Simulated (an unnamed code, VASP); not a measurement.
# CdF2: VASP beside the unnamed code, part 2 of 3

One calculation is typed for both programs; each brings its own data sets. How far apart do they land? The cell is taken from a series of runs on this material, whose earlier steps may have relaxed, scaled, displaced or heated it; both programs get it as it stands.

VASP 6.6.1 and the unnamed code.

So far: Starting point; the unnamed code: zone-centre phonons, PBE, pair 1.

## 3. VASP: zone-centre phonons, PBE, pair 1

Level of this step: PBE; plane waves and PAW (Cd, F) (VASP).

The same cell, functional and mesh now go to VASP, with its own data sets.

Lines of VASP's logs that name or quote its potential files are left out.

The input, INCAR:

```
SYSTEM = CdF2
PREC = Accurate
ENCUT = 600
EDIFF = 1E-08
NELM = 120
ISMEAR = 0
SIGMA = 0.01
LREAL = .FALSE.
ALGO = Normal
GGA = PE
NBANDS = 19
LORBIT = 11
LWAVE = .FALSE.
LCHARG = .FALSE.
ISIF = 2
IBRION = 8
LASPH = .TRUE.
GGA_COMPAT = .FALSE.
EFERMI = MIDGAP
NELMDL = -8
KPAR = 2
```

The input, POSCAR:

```
CdF2
1.0
    3.5537328323      0.0000000000      0.0000000000
   -1.7768664162      3.2315040566      0.0000000000
    0.0000000000      0.0000000000     27.6000000000
Cd F
1 2
Direct
    0.0000000000      0.0000000000      0.3623188406
    0.3339190030      0.6678380061      0.3964019274
    0.6660809970      0.3321619939      0.3282357538
```

The input, KPOINTS:

```
Automatic mesh
0
Gamma
9 9 1
0 0 0
```

The projector-augmented-wave data sets are Cd and F (PBE family, release 64).

Run with:

```
$ mpirun -np 2 vasp_std
```

Numbers of over 12 decimals in the logs are rounded to 6 here.

Log:

```text
[banner, memory and clock lines left out]
running    2 mpi-ranks, on    1 nodes
 distrk:  each k-point on    1 cores,    2 groups
 distr:  one band on    1 cores,    1 groups

 POSCAR found type information on POSCAR CdF
 POSCAR found :  2 types and       3 ions
 LDA part: xc-table for (Slater+PW92), standard interpolation
 POSCAR, INCAR and KPOINTS ok, starting setup
 FFT: planning ... GRIDC
 FFT: planning ... GRID_SOFT
 FFT: planning ... GRID
 WAVECAR not read
 entering main loop
       N       E                     dE             d eps       ncg     rms          rms(c)
DAV:   1     0.251194094577E+03    0.25119E+03   -0.10461E+04  1022   0.111E+03
DAV:   2     0.203336873708E+02   -0.23086E+03   -0.22221E+03  1364   0.265E+02
DAV:   3    -0.121636251459E+02   -0.32497E+02   -0.32428E+02  1087   0.113E+02
DAV:   4    -0.126443351677E+02   -0.48071E+00   -0.48048E+00  1110   0.162E+01
DAV:   5    -0.126480104677E+02   -0.36753E-02   -0.36752E-02  1102   0.128E+00
DAV:   6    -0.126480574419E+02   -0.46974E-04   -0.46974E-04  1130   0.138E-01
DAV:   7    -0.126480583040E+02   -0.86210E-06   -0.86208E-06  1123   0.154E-02
DAV:   8    -0.126480583230E+02   -0.19019E-07   -0.18983E-07  1152   0.209E-03    0.999E+00
DAV:   9    -0.106596744000E+02    0.19884E+01   -0.77451E+00  1360   0.448E+01    0.710E+00
DAV:  10    -0.106921625834E+02   -0.32488E-01   -0.94635E-01  1001   0.922E+00    0.455E+00
DAV:  11    -0.106707326192E+02    0.21430E-01   -0.31098E-01  1142   0.463E+00    0.113E+00
DAV:  12    -0.106516154357E+02    0.19117E-01   -0.85065E-02  1051   0.282E+00    0.171E-01
DAV:  13    -0.106524621362E+02   -0.84670E-03   -0.58256E-03  1037   0.861E-01    0.173E-01
DAV:  14    -0.106526246118E+02   -0.16248E-03   -0.57778E-04  1135   0.236E-01    0.682E-02
[...]
DAV:  21    -0.106530046806E+02   -0.29951E-05   -0.28203E-07  1111   0.252E-03    0.249E-04
DAV:  22    -0.106530051173E+02   -0.43669E-06   -0.29420E-08   945   0.901E-04    0.451E-04
DAV:  23    -0.106530054189E+02   -0.30162E-06   -0.35337E-08   934   0.773E-04    0.165E-04
DAV:  24    -0.106530055075E+02   -0.88542E-07   -0.90206E-09   949   0.656E-04    0.176E-04
DAV:  25    -0.106530057145E+02   -0.20699E-06   -0.63692E-09   861   0.571E-04    0.713E-05
DAV:  26    -0.106530057634E+02   -0.48974E-07   -0.30777E-10   933   0.146E-04    0.707E-05
DAV:  27    -0.106530058230E+02   -0.59542E-07   -0.53222E-10   852   0.174E-04    0.290E-05
DAV:  28    -0.106530058313E+02   -0.83437E-08    0.13569E-10   960   0.498E-05
   1 F= -.10653006E+02 E0= -.10653006E+02  d E =0.000000E+00
 Linear response reoptimize wavefunctions to high precision
DAV:   1    -0.106530058456E+02   -0.14229E-07    0.11299E-10   822   0.388E-05
DAV:   2    -0.106530058456E+02   -0.18190E-11    0.15703E-10   960   0.670E-06
 Linear response DOF=           6
 Linear response progress:
  Degree of freedom:   1/  6
       N       E                     dE             d eps       ncg     rms          rms(c)
RMM:   1    -0.435690538299E+00   -0.43569E+00   -0.23256E-01  1693   0.317E+00
RMM:   2    -0.433227588195E+00    0.24630E-02   -0.74104E-03  1508   0.540E-01    0.137E-01
RMM:   3    -0.432320752113E+00    0.90684E-03   -0.37435E-04  1482   0.119E-01    0.670E-02
RMM:   4    -0.431630812116E+00    0.68994E-03   -0.13402E-04  1603   0.783E-02    0.177E-02
RMM:   5    -0.431433329053E+00    0.19748E-03   -0.77643E-06  1628   0.224E-02    0.490E-03
RMM:   6    -0.431435487196E+00   -0.21581E-05   -0.69267E-07  1669   0.567E-03    0.824E-04
RMM:   7    -0.431436400864E+00   -0.91367E-06   -0.38770E-08  1705   0.138E-03    0.277E-04
RMM:   8    -0.431435115969E+00    0.12849E-05   -0.26115E-09  1721   0.317E-04    0.497E-05
RMM:   9    -0.431434362469E+00    0.75350E-06   -0.60190E-10  1638   0.145E-04    0.148E-05
RMM:  10    -0.431434394989E+00   -0.32519E-07   -0.65734E-11  1693   0.344E-05    0.479E-06
RMM:  11    -0.431434397842E+00   -0.28533E-08   -0.19834E-11  1706   0.206E-05    0.115E-06
 first order change of Fermi-energy  -0.95892E-04
 force on displaced ion       1 direction 1 :  -7.427   0.000   0.000
 Linear response progress:
  Degree of freedom:   2/  6
       N       E                     dE             d eps       ncg     rms          rms(c)
RMM:   1    -0.436367900652E+00   -0.43637E+00   -0.23492E-01  1704   0.316E+00
RMM:   2    -0.434191421510E+00    0.21765E-02   -0.68285E-03  1511   0.528E-01    0.132E-01
RMM:   3    -0.433260587872E+00    0.93083E-03   -0.34811E-04  1525   0.116E-01    0.650E-02
RMM:   4    -0.432534256943E+00    0.72633E-03   -0.12508E-04  1666   0.769E-02    0.176E-02
RMM:   5    -0.432324079007E+00    0.21018E-03   -0.77785E-06  1662   0.225E-02    0.488E-03
RMM:   6    -0.432324717167E+00   -0.63816E-06   -0.64720E-07  1707   0.560E-03    0.849E-04
RMM:   7    -0.432326745530E+00   -0.20284E-05   -0.38861E-08  1686   0.144E-03    0.645E-04
RMM:   8    -0.432325788014E+00    0.95752E-06   -0.13138E-08  1759   0.728E-04    0.104E-04
RMM:   9    -0.432324801361E+00    0.98665E-06   -0.12742E-09  1772   0.178E-04    0.329E-05
RMM:  10    -0.432324600909E+00    0.20045E-06   -0.60009E-10  1785   0.111E-04    0.167E-05
RMM:  11    -0.432324676289E+00   -0.75380E-07   -0.14856E-09  1800   0.136E-04    0.123E-05
RMM:  12    -0.432324766587E+00   -0.90298E-07    0.81207E-10  1800   0.463E-05    0.541E-06
[...]
RMM:  15    -0.432324701922E+00   -0.17461E-08    0.45213E-09  1732   0.239E-05    0.121E-06
 first order change of Fermi-energy  -0.28517E-03
 force on displaced ion       1 direction 2 :   0.000  -5.420   1.246
 Linear response progress:
  Degree of freedom:   3/  6
       N       E                     dE             d eps       ncg     rms          rms(c)
RMM:   1    -0.461980141006E+00   -0.46198E+00   -0.23951E-01  1913   0.311E+00
RMM:   2    -0.460508211745E+00    0.14719E-02   -0.39218E-03  1600   0.448E-01    0.127E-01
RMM:   3    -0.459111118889E+00    0.13971E-02   -0.57165E-04  1783   0.154E-01    0.767E-02
RMM:   4    -0.458382579013E+00    0.72854E-03   -0.17680E-04  1793   0.920E-02    0.382E-02
RMM:   5    -0.457724367381E+00    0.65821E-03   -0.18508E-04  1800   0.776E-02    0.135E-02
RMM:   6    -0.457703726295E+00    0.20641E-04   -0.58720E-05  1766   0.375E-02    0.542E-03
RMM:   7    -0.457791751321E+00   -0.88025E-04   -0.95034E-06  1800   0.147E-02    0.327E-03
RMM:   8    -0.457804323157E+00   -0.12572E-04   -0.40702E-06  1837   0.807E-03    0.148E-03
RMM:   9    -0.457812480592E+00   -0.81574E-05   -0.47392E-06  1869   0.740E-03    0.537E-04
RMM:  10    -0.457811231370E+00    0.12492E-05   -0.69643E-07  1846   0.260E-03    0.357E-04
RMM:  11    -0.457811743087E+00   -0.51172E-06   -0.42308E-07  1867   0.189E-03    0.161E-04
RMM:  12    -0.457811592888E+00    0.15020E-06   -0.41378E-08  1848   0.694E-04    0.999E-05
RMM:  13    -0.457811748075E+00   -0.15519E-06   -0.56686E-08  1872   0.584E-04    0.413E-05
RMM:  14    -0.457811833197E+00   -0.85123E-07   -0.72749E-08  1852   0.251E-04    0.235E-05
RMM:  15    -0.457811968394E+00   -0.13520E-06    0.22945E-08  1844   0.155E-04    0.127E-05
RMM:  16    -0.457811922805E+00    0.45589E-07    0.19952E-08  1839   0.133E-04    0.361E-06
RMM:  17    -0.457811901582E+00    0.21223E-07    0.54976E-08  1800   0.467E-05    0.189E-06
RMM:  18    -0.457811908998E+00   -0.74156E-08    0.21749E-08  1765   0.427E-05    0.621E-07
 first order change of Fermi-energy  -0.76934E-03
 force on displaced ion       1 direction 3 :  -0.000   1.247  -8.391
 Linear response progress:
  Degree of freedom:   4/  6
       N       E                     dE             d eps       ncg     rms          rms(c)
RMM:   1    -0.529928640856E+00   -0.52993E+00    0.71140E-01  3220   0.472E+00
RMM:   2    -0.527902737115E+00    0.20259E-02   -0.78680E-03  2416   0.665E-01    0.146E-01
RMM:   3    -0.529047207480E+00   -0.11445E-02   -0.42458E-04  2201   0.142E-01    0.833E-02
RMM:   4    -0.530435661588E+00   -0.13885E-02   -0.20885E-04  2378   0.984E-02    0.119E-02
RMM:   5    -0.530429101276E+00    0.65603E-05   -0.99583E-06  2626   0.167E-02    0.440E-03
RMM:   6    -0.530372988241E+00    0.56113E-04   -0.72183E-07  2572   0.605E-03    0.698E-04
RMM:   7    -0.530386212648E+00   -0.13224E-04   -0.62074E-08  2743   0.153E-03    0.370E-04
RMM:   8    -0.530388874971E+00   -0.26623E-05   -0.13567E-08  2728   0.746E-04    0.522E-05
RMM:   9    -0.530388784577E+00    0.90395E-07    0.33656E-10  2826   0.935E-05    0.249E-05
RMM:  10    -0.530388844525E+00   -0.59948E-07    0.20583E-09  2744   0.633E-05    0.264E-06
RMM:  11    -0.530388830749E+00    0.13777E-07   -0.72182E-10  2838   0.345E-05    0.159E-06
RMM:  12    -0.530388839594E+00   -0.88455E-08    0.27762E-09  2692   0.331E-05    0.538E-07
 first order change of Fermi-energy   0.35048E-03
 force on displaced ion       2 direction 1 :  -3.883  -0.031   0.007
 Linear response progress:
  Degree of freedom:   5/  6
       N       E                     dE             d eps       ncg     rms          rms(c)
RMM:   1    -0.531592402099E+00   -0.53159E+00    0.69940E-01  1967   0.472E+00
RMM:   2    -0.528878062987E+00    0.27143E-02   -0.77892E-03  1476   0.669E-01    0.138E-01
RMM:   3    -0.530009830544E+00   -0.11318E-02   -0.42718E-04  1349   0.143E-01    0.788E-02
RMM:   4    -0.531381925189E+00   -0.13721E-02   -0.21129E-04  1494   0.987E-02    0.120E-02
RMM:   5    -0.531385430779E+00   -0.35056E-05   -0.96044E-06  1675   0.169E-02    0.497E-03
RMM:   6    -0.531331886920E+00    0.53544E-04   -0.81373E-07  1653   0.638E-03    0.814E-04
RMM:   7    -0.531335463841E+00   -0.35769E-05   -0.34531E-08  1714   0.134E-03    0.380E-04
RMM:   8    -0.531338059068E+00   -0.25952E-05   -0.38184E-09  1646   0.603E-04    0.136E-04
RMM:   9    -0.531338768331E+00   -0.70926E-06   -0.12143E-09  1728   0.295E-04    0.384E-05
RMM:  10    -0.531338988253E+00   -0.21992E-06   -0.96789E-10  1782   0.719E-05    0.187E-05
RMM:  11    -0.531339026843E+00   -0.38590E-07   -0.90904E-10  1796   0.814E-05    0.879E-06
RMM:  12    -0.531338937551E+00    0.89291E-07   -0.34188E-09  1800   0.505E-05    0.678E-06
RMM:  13    -0.531338928047E+00    0.95046E-08   -0.11694E-08  1814   0.557E-05    0.317E-06
 first order change of Fermi-energy   0.46862E+00
 force on displaced ion       2 direction 2 :   0.000  -3.198   0.508
 Linear response progress:
  Degree of freedom:   6/  6
       N       E                     dE             d eps       ncg     rms          rms(c)
RMM:   1    -0.563766146621E+00   -0.56377E+00    0.60229E-01  1906   0.457E+00
RMM:   2    -0.558919590045E+00    0.48466E-02   -0.85256E-03  1469   0.694E-01    0.152E-01
RMM:   3    -0.559839915018E+00   -0.92032E-03   -0.62465E-04  1674   0.166E-01    0.849E-02
RMM:   4    -0.560748001281E+00   -0.90809E-03   -0.21573E-04  1588   0.912E-02    0.161E-02
RMM:   5    -0.560870185301E+00   -0.12218E-03   -0.35536E-05  1773   0.304E-02    0.735E-03
RMM:   6    -0.560828845398E+00    0.41340E-04   -0.56443E-06  1694   0.127E-02    0.395E-03
RMM:   7    -0.560740391966E+00    0.88453E-04   -0.23117E-06  1743   0.783E-03    0.200E-03
RMM:   8    -0.560693571631E+00    0.46820E-04   -0.11638E-06  1755   0.443E-03    0.116E-03
RMM:   9    -0.560677247713E+00    0.16324E-04   -0.18557E-06  1847   0.528E-03    0.684E-04
RMM:  10    -0.560675040265E+00    0.22074E-05   -0.87044E-07  1859   0.317E-03    0.406E-04
RMM:  11    -0.560667444272E+00    0.75960E-05   -0.32857E-07  1846   0.191E-03    0.198E-04
RMM:  12    -0.560666308687E+00    0.11356E-05   -0.23890E-08  1847   0.586E-04    0.128E-04
RMM:  13    -0.560664814528E+00    0.14942E-05   -0.54768E-08  1878   0.840E-04    0.591E-05
RMM:  14    -0.560664811021E+00    0.35068E-08    0.90852E-09  1869   0.229E-04    0.444E-05
 first order change of Fermi-energy  -0.20206E+01
 force on displaced ion       2 direction 3 :  -0.000   0.503  -4.788
 Linear response finished
```

Parts of OUTCAR (step 3):

```text
ion  position               nearest neighbor table
   1  0.000  0.000  0.362-   3 2.28   2 2.28   3 2.28   2 2.28   3 2.35   2 2.35
   2  0.334  0.668  0.396-   1 2.28   1 2.28   1 2.35
   3  0.666  0.332  0.328-   1 2.28   1 2.28   1 2.35

  LATTYP: Found a base centered orthorhombic cell.
 ALAT       =     3.5537328323
 B/A-ratio  =     1.8186533480
 C/A-ratio  =     7.7664814161

 Subroutine GETGRP returns: Found  4 space group operations
 (whereof  2 operations were pure point group operations)

The static configuration has the point symmetry C_1h.
 The point group associated with its full space group is C_2h.

 Found     25 irreducible k-points:

   k-points           NKPTS =     25   k-points in BZ     NKDIM =     25   number of bands    NBANDS=     19

   dimension x,y,z NGX =    28 NGY =   30 NGZ =  224
   dimension x,y,z NGXF=    56 NGYF=   60 NGZF=  448

   ENCUT  =  600.0 eV  44.10 Ry    6.64 a.u.   7.10  7.37 55.12*2*pi/ulx,y,z

   NELECT =      26.0000    total number of electrons

 k-points in reciprocal lattice and weights: Automatic mesh
   0.00000000  0.00000000  0.00000000       0.012
   0.11111111  0.00000000  0.00000000       0.049
   0.22222222  0.00000000  0.00000000       0.049
   0.33333333  0.00000000  0.00000000       0.049
   0.44444444  0.00000000  0.00000000       0.049
   0.00000000  0.11111111  0.00000000       0.025
   0.11111111  0.11111111  0.00000000       0.049
   0.22222222  0.11111111  0.00000000       0.049
   0.33333333  0.11111111  0.00000000       0.049
[...]
0.00000000  0.44444444  0.00000000       0.025
   0.11111111  0.44444444  0.00000000       0.025

 average (electrostatic) potential at core
       1 -45.6303       2 -83.9995       3 -83.9996

  Total       -0.3287700     -1.2403055     -0.0177515      0.0000000     -0.0360631      0.0000000
  in kB       -1.6618976     -6.2696124     -0.0897319      0.0000000     -0.1822950      0.0000000
  external PRESSURE =      -2.6737473 kB  Pullay stress =       0.0000000 kB

  energy-cutoff  :      600.00
  volume of cell :      316.96
      direct lattice vectors                 reciprocal lattice vectors
     3.553732832  0.000000000  0.000000000     0.281394254  0.154726713  0.000000000
    -1.776866416  3.231504057  0.000000000     0.000000000  0.309453426  0.000000000
     0.000000000  0.000000000 27.600000000     0.000000000  0.000000000  0.036231884

 POSITION                                       TOTAL-FORCE (eV/Angst)
 -----------------------------------------------------------------------------------
      0.00000      0.00000     10.00000         0.000000      0.000000      0.000000
     -0.00000      2.15812     10.94069         0.000000     -0.020256      0.053229
      1.77687      1.07338      9.05931        -0.000000      0.020256     -0.053229
 -----------------------------------------------------------------------------------
    total drift:                               -0.000024      0.000004      0.000051

 Eigenvectors and eigenvalues of the dynamical matrix
 ----------------------------------------------------

   1 f  =    8.753143 THz    54.997619 2PiTHz  291.973422 cm-1    36.200074 meV
             X         Y         Z           dx          dy          dz
      0.000000  0.000000 10.000000    -0.000000    0.172301   -0.470425
     -0.000000  2.158121 10.940693     0.000000   -0.211086    0.574412
      1.776866  1.073383  9.059307     0.000000   -0.211086    0.574412

   2 f  =    8.356930 THz    52.508139 2PiTHz  278.757177 cm-1    34.561470 meV
             X         Y         Z           dx          dy          dz
      0.000000  0.000000 10.000000     0.000000   -0.000000    0.000000
     -0.000000  2.158121 10.940693     0.000000   -0.147632    0.691523
      1.776866  1.073383  9.059307    -0.000000    0.147632   -0.691523

   3 f  =    7.990610 THz    50.206484 2PiTHz  266.538062 cm-1    33.046493 meV
             X         Y         Z           dx          dy          dz
      0.000000  0.000000 10.000000    -0.502892    0.000000    0.000000
     -0.000000  2.158121 10.940693     0.611187   -0.000000   -0.000000
      1.776866  1.073383  9.059307     0.611187   -0.000000   -0.000000

   4 f  =    7.225802 THz    45.401056 2PiTHz  241.026824 cm-1    29.883504 meV
             X         Y         Z           dx          dy          dz
      0.000000  0.000000 10.000000    -0.000000    0.000000   -0.000000
     -0.000000  2.158121 10.940693    -0.707107    0.000000    0.000000
      1.776866  1.073383  9.059307     0.707107   -0.000000   -0.000000

   5 f  =    6.773775 THz    42.560881 2PiTHz  225.948797 cm-1    28.014068 meV
             X         Y         Z           dx          dy          dz
      0.000000  0.000000 10.000000     0.000000    0.000000    0.000000
     -0.000000  2.158121 10.940693     0.000000    0.691523    0.147632
      1.776866  1.073383  9.059307    -0.000000   -0.691523   -0.147632

   6 f  =    6.570565 THz    41.284075 2PiTHz  219.170446 cm-1    27.173660 meV
             X         Y         Z           dx          dy          dz
      0.000000  0.000000 10.000000    -0.000000   -0.469323   -0.172748
     -0.000000  2.158121 10.940693     0.000000    0.574862    0.210903
      1.776866  1.073383  9.059307     0.000000    0.574862    0.210903

   7 f/i=    0.002563 THz     0.016105 2PiTHz    0.085499 cm-1     0.010601 meV
             X         Y         Z           dx          dy          dz
      0.000000  0.000000 10.000000     0.864349    0.000000    0.000000
     -0.000000  2.158121 10.940693     0.355598    0.000000    0.000000
      1.776866  1.073383  9.059307     0.355598    0.000000    0.000000

   8 f/i=    0.014006 THz     0.087999 2PiTHz    0.467174 cm-1     0.057922 meV
             X         Y         Z           dx          dy          dz
      0.000000  0.000000 10.000000    -0.000000    0.209870    0.839568
     -0.000000  2.158121 10.940693    -0.000000    0.085684    0.343800
      1.776866  1.073383  9.059307    -0.000000    0.085684    0.343800

   9 f/i=    0.021538 THz     0.135330 2PiTHz    0.718443 cm-1     0.089076 meV
             X         Y         Z           dx          dy          dz
      0.000000  0.000000 10.000000    -0.000000    0.840240   -0.209726
     -0.000000  2.158121 10.940693    -0.000000    0.342978   -0.085860
      1.776866  1.073383  9.059307    -0.000000    0.342978   -0.085860

 ELASTIC MODULI CONTR FROM IONIC RELAXATION (kBar)
 Direction    XX          YY          ZZ          XY          YZ          ZX
 --------------------------------------------------------------------------------
 XX         -83.1828    -74.7212    -61.0418      0.0000     13.4033     -0.0000
 YY         -74.7212    -67.1761    -54.5650      0.0000     13.4042     -0.0000
 ZZ         -61.0418    -54.5650    -46.0795      0.0000      3.2800     -0.0000
 XY           0.0000      0.0000      0.0000     -1.7318     -0.0000      7.5183
 YZ          13.4033     13.4042      3.2800     -0.0000    -35.5965      0.0000
 ZX          -0.0000     -0.0000     -0.0000      7.5183      0.0000    -32.6399
 --------------------------------------------------------------------------------
```

## 4. Side by side

Known differences besides the potentials themselves: fixed occupations in the unnamed code, narrow Gaussian smearing in VASP; the unnamed code cuts the interaction across the vacuum, VASP repeats the sheet without a dipole correction; the data sets hold 34 valence electrons in the unnamed code (on its PAW soft_1 files) and 26 in VASP; the cutoff is 420 eV in the unnamed code and 600 eV in VASP. Total energies have different zeros and are not compared.

Compared:

| quantity | unnamed code | VASP | difference |
| --- | --- | --- | --- |
| optical mode 1 (cm⁻¹) | 208.0 | 219.2 | -5.11 % |
| optical mode 2 (cm⁻¹) | 216.5 | 225.9 | -4.20 % |
| optical mode 3 (cm⁻¹) | 231.1 | 241.0 | -4.13 % |
| optical mode 4 (cm⁻¹) | 252.4 | 266.5 | -5.30 % |
| optical mode 5 (cm⁻¹) | 274.4 | 278.8 | -1.58 % |
| optical mode 6 (cm⁻¹) | 291.9 | 292.0 | -0.01 % |

Modes are paired by rising frequency, not by their patterns, so a pair may set unlike modes beside each other; they are those without the splitting of longitudinal modes. Where the cell holds vacuum, a pressure given here is an average over it and none of the material.

(Continued in part 3 of 3.)

[Lines on the potential files, build, host, timing and source positions are cut from VASP's logs without a mark.]

[Logs are printed without paths, hosts, clocks, repeated set-up lines and the standing remarks that a program may print on its own settings, such as how far it seeks lower states.]

[Hosts, paths, dates, database ids (printed as entryN), source tags and the programs' standing remarks are cut or masked in the printed files.]

[VASP runs that did not converge can be left out without a line of their own.]
